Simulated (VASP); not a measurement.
Here is the system:

```yaml
crystal:
  lattice:
    - [1.83284, -3.08211, 0.00000]
    - [1.83284, 3.08211, 0.00000]
    - [0.00000, 0.00000, 5.68797]
  atoms:
    - { symbol: Tm, position: [0.33333, 0.66667, 0.25000] }
    - { symbol: Tm, position: [0.66667, 0.33333, 0.75000] }
```

Computed with PBE GGA, VASP's PBE PAW potentials (set 64) (plane waves; VASP). Settings: 480 eV cut-off, 12×12×6 Γ-centred mesh, first-order Methfessel-Paxton smearing of 0.10 eV, potentials Tm_3.

The 4f electrons are frozen in the core of the lanthanide potential, so 4f levels, which can set the real gap, and their magnetism are missing.

Give the stress tensor in GPa (positive for a compressed cell).

```
-2.96   0.00   0.00
 0.00  -1.19   0.00
 0.00   0.00  -2.95
```
The pressure is its mean diagonal, -2.37 GPa.

The compound is Tm in the hcp structure. This cell was strained or had an atom moved on purpose.
